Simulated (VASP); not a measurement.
Level of theory: PBE GGA, VASP's PBE PAW potentials (set 64) (plane waves; VASP).

The input files of a VASP run:

POSCAR:
```
K(100) slab
1
    5.2800000000     0.0000000000     0.0000000000
    0.0000000000     5.2800000000     0.0000000000
    0.0000000000     0.0000000000    30.8400000000
K
6
Direct
  0.5000000000   0.0000000000   0.2846067177
  0.0000000000   0.5000000000   0.3719341457
  0.5000000000   0.0000000000   0.4579465290
  0.0000000000   0.5000000000   0.5420534710
  0.5000000000   0.0000000000   0.6280658543
  0.0000000000   0.5000000000   0.7153932823
```

INCAR:
```
SYSTEM = K(100) slab
SIGMA = 0.1
NELMIN = 4
IDIPOL = 3
ENCUT = 400
GGA = PE   # PBE
LDIPOL = T
LVHAR = T
LREAL = F
NELM = 100   # most electronic steps
LORBIT = 11   # lm-projected
LWAVE = F
ISMEAR = 1   # Methfessel-Paxton
DIPOL = 0.5 0.5 0.5
LCHARG = F
ALGO = Normal
LASPH = T   # aspherical one-centre terms
PREC = Normal
EDIFF = 1E-6   # SCF stop (eV)
```

File KPOINTS:
```
Automatic mesh
0
gamma
5 5 1
```

POTCAR, in this order: K_sv (PBE.64 set). Program: vasp_std. Read from the step before: WAVECAR.

The resulting files:

OUTCAR:
```
 ion  position               nearest neighbor table
   1  0.500  0.000  0.285-
   2  0.000  0.500  0.372-
   3  0.500  0.000  0.458-
   4  0.000  0.500  0.542-
   5  0.500  0.000  0.628-
   6  0.000  0.500  0.715-
  LATTYP: Found a simple tetragonal cell.
 ALAT       =     5.2800000000
 C/A-ratio  =     5.8409090909
 Subroutine PRICEL returns:
 Original cell was already a primitive cell.
 Subroutine GETGRP returns: Found 16 space group operations
The static configuration has the point symmetry D_2d.
 The point group associated with its full space group is D_4h.
The dynamic configuration has the point symmetry D_2d.
 Subroutine INISYM returns: Found 16 space group operations
 Subroutine IBZKPT returns following result:
 Found      6 irreducible k-points:

 Following reciprocal coordinates:
            Coordinates               Weight
  0.000000  0.000000  0.000000      1.000000
  0.200000  0.000000  0.000000      4.000000
  0.400000  0.000000  0.000000      4.000000
  0.200000  0.200000  0.000000      4.000000
  0.400000  0.200000  0.000000      8.000000
  0.400000  0.400000  0.000000      4.000000
   k-points           NKPTS =      6   k-points in BZ     NKDIM =      6   number of bands    NBANDS=     32
   number of dos      NEDOS =    301   number of ions     NIONS =      6
   total plane-waves  NPLWV = 125440
   dimension x,y,z NGX =    28 NGY =   28 NGZ =  160
   dimension x,y,z NGXF=    56 NGYF=   56 NGZF=  320
   ions per type =               6
   PREC   = normal    normal or accurate (medium, high low for compatibility)
   ISTART =      1    job   : 0-new  1-cont  2-samecut
   ICHARG =      0    charge: 1-file 2-atom 10-const
   ISPIN  =      1    spin polarized calculation?
   LNONCOLLINEAR =      F non collinear calculations
   LSORBIT =      F    spin-orbit coupling
...
```

**OSZICAR**
```
       N       E                     dE             d eps       ncg     rms          rms(c)
DAV:   1    -0.583825623278E+01   -0.58383E+01   -0.13335E-05   424   0.145E-02    0.340E-03
DAV:   2    -0.583825591671E+01    0.31607E-06   -0.21892E-06   328   0.587E-03    0.140E-03
DAV:   3    -0.583825576479E+01    0.15192E-06   -0.58141E-07   264   0.258E-03    0.649E-04
DAV:   4    -0.583825571906E+01    0.45731E-07   -0.20593E-07   224   0.185E-03
   1 F= -.58382557E+01 E0= -.58344816E+01  d E =-.113222E-01
```

File OUTCAR:
```
------------------------ aborting loop because EDIFF is reached ----------------------------------------
  FORCE on cell =-STRESS in cart. coord.  units (eV):
  Direction    XX          YY          ZZ          XY          YZ          ZX
  --------------------------------------------------------------------------------------
  Total       -0.7223214     -0.7223214      0.3280299      0.0000000      0.0000000      0.0000000
  in kB       -1.3460428     -1.3460428      0.6112822      0.0000000      0.0000000      0.0000000
  external PRESSURE =      -0.6936011 kB  Pullay stress =       0.0000000 kB
  volume of cell :      859.77
      direct lattice vectors                 reciprocal lattice vectors
     5.280000000  0.000000000  0.000000000     0.189393939  0.000000000  0.000000000
     0.000000000  5.280000000  0.000000000     0.000000000  0.189393939  0.000000000
     0.000000000  0.000000000 30.840000000     0.000000000  0.000000000  0.032425422
 POSITION                                       TOTAL-FORCE (eV/Angst)
 -----------------------------------------------------------------------------------
      2.64000      0.00000      8.77727        -0.000000      0.000000     -0.028924
      0.00000      2.64000     11.47045         0.000000      0.000000     -0.000423
      2.64000      0.00000     14.12307         0.000000      0.000000      0.009342
      0.00000      2.64000     16.71693        -0.000000      0.000000     -0.009342
      2.64000      0.00000     19.36955        -0.000000      0.000000      0.000423
      0.00000      2.64000     22.06273         0.000000      0.000000      0.028924
 -----------------------------------------------------------------------------------
    total drift:                                0.000000      0.000000      0.000000
  FREE ENERGIE OF THE ION-ELECTRON SYSTEM (eV)
  ---------------------------------------------------
  free  energy   TOTEN  =        -5.8382557191 eV

  energy  without entropy=       -5.8269335072  energy(sigma->0) =       -5.83448165

 total charge

# of ion       s       p       d       tot
------------------------------------------
    1        1.981   5.547   0.003   7.530
    2        1.978   5.554   0.005   7.537
    3        1.981   5.552   0.005   7.537
    4        1.981   5.552   0.005   7.537
    5        1.978   5.554   0.005   7.537
    6        1.981   5.547   0.003   7.530
--------------------------------------------------
tot         11.879  33.304   0.026  45.210
```
(Selected blocks of OUTCAR.)

The cell is a thin slab with vacuum, built from K (bcc): (100) face.
